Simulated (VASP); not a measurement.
Method: SCAN meta-GGA, VASP's PBE PAW potentials (set 64) (plane waves; VASP).

The input files of a VASP run:

File KPOINTS_OPT:
```
k-points along high-symmetry lines
10
Line-mode
Reciprocal
  0.000000   0.000000   0.000000 ! GAMMA
  0.000000   0.500000   0.000000 ! X

  0.000000   0.500000   0.000000 ! X
  0.500000   0.500000   0.000000 ! M

  0.500000   0.500000   0.000000 ! M
  0.000000   0.000000   0.000000 ! GAMMA

  0.000000   0.000000   0.000000 ! GAMMA
  0.500000   0.500000   0.500000 ! R

  0.500000   0.500000   0.500000 ! R
  0.000000   0.500000   0.000000 ! X

  0.500000   0.500000   0.500000 ! R
  0.500000   0.500000   0.000000 ! M
```

### INCAR
```
SYSTEM = Cr
PREC = Accurate; ENCUT = 520; LREAL = .False.
LASPH = .True.
EDIFF = 1E-7; NELM = 100; ALGO = Normal
LMAXMIX = 4; LMIXTAU = .True.
ISMEAR = -5
METAGGA = SCAN
MAGMOM = 2.6 -2.6
ISPIN = 2
ISIF = 2
LWAVE = .False.; LCHARG = .False.; LORBIT = 11
NEDOS = 601
```

### POSCAR
```
Cr
1.0
  2.9528547187   0.0000000000   0.0000000000
  0.0000000000   2.9528547187   0.0000000000
  0.0000000000   0.0000000000   2.9528547187
Cr
2
Cartesian
  0.0000000000   0.0000000000   0.0000000000
  1.4764273593   1.4764273593   1.4764273593
```

### KPOINTS
```
Automatic mesh
0
Gamma
14 14 14
0 0 0
```

POTCAR, in this order: Cr_pv (PBE.64 set). Program: vasp_std.

Estimate the energy per atom (σ→0), cell moment, band gap (over mesh and band path).

The energy per atom (σ→0) is -1798.2 kJ/mol of atoms and the cell moment is 0.00 μB. The band gap (over mesh and band path) is none (metal, semimetal or under 0.01 eV).

**OSZICAR**
```
...
DAV:  15    -0.372748123463E+02   -0.27801E-03   -0.37545E-04  9160   0.208E-01    0.267E-02
DAV:  16    -0.372747727816E+02    0.39565E-04   -0.19576E-04  8032   0.180E-01    0.123E-02
DAV:  17    -0.372748187231E+02   -0.45942E-04   -0.10605E-04  8016   0.131E-01    0.120E-02
DAV:  18    -0.372747900124E+02    0.28711E-04   -0.12477E-04  7760   0.143E-01    0.659E-03
DAV:  19    -0.372747759517E+02    0.14061E-04   -0.26663E-06 11648   0.201E-02    0.248E-03
DAV:  20    -0.372747760456E+02   -0.93974E-07   -0.94569E-08  6984   0.305E-03
   1 F= -.37274776E+02 E0= -.37274776E+02  d E =0.000000E+00  mag=    -0.0000
       N       E                     dE             ncg
```

The compound is Cr in the bcc, AFM order structure. It was relaxed first, which changed the volume by +8 %.
